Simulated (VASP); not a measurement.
Shape and ions are relaxed at each volume.

Given:

```yaml
crystal:
  lattice:
    - [4.48797, 0.00000, 0.00000]
    - [0.00000, 4.48797, 0.00000]
    - [0.00000, 0.00000, 3.16334]
  atoms:
    - { symbol: Ir, position: [0.00000, 0.00000, 0.00000] }
    - { symbol: Ir, position: [0.50000, 0.50000, 0.50000] }
    - { symbol: O, position: [0.30879, 0.30879, 0.00000] }
    - { symbol: O, position: [0.80879, 0.19121, 0.50000] }
    - { symbol: O, position: [0.19121, 0.80879, 0.50000] }
    - { symbol: O, position: [0.69121, 0.69121, 0.00000] }
```

The numbers are results of PBEsol GGA, VASP's PBE PAW potentials (set 64) (plane waves; VASP), not measurements. Run with 520 eV cut-off, 7×7×10 Γ-centred mesh, first-order Methfessel-Paxton smearing of 0.10 eV, potentials Ir O.

Q: Give the energy at these volumes per atom, relative to the lowest: 9.97, 10.29, 10.61, 10.93, 11.24 Å³.

A: 40.5, 9.9, 0.0, 7.6, 30.0 meV/atom. A third-order Birch-Murnaghan fit gives B0 = 291 GPa and B0′ = 4.7.

The compound is IrO2 in the rutile structure. It was relaxed first.
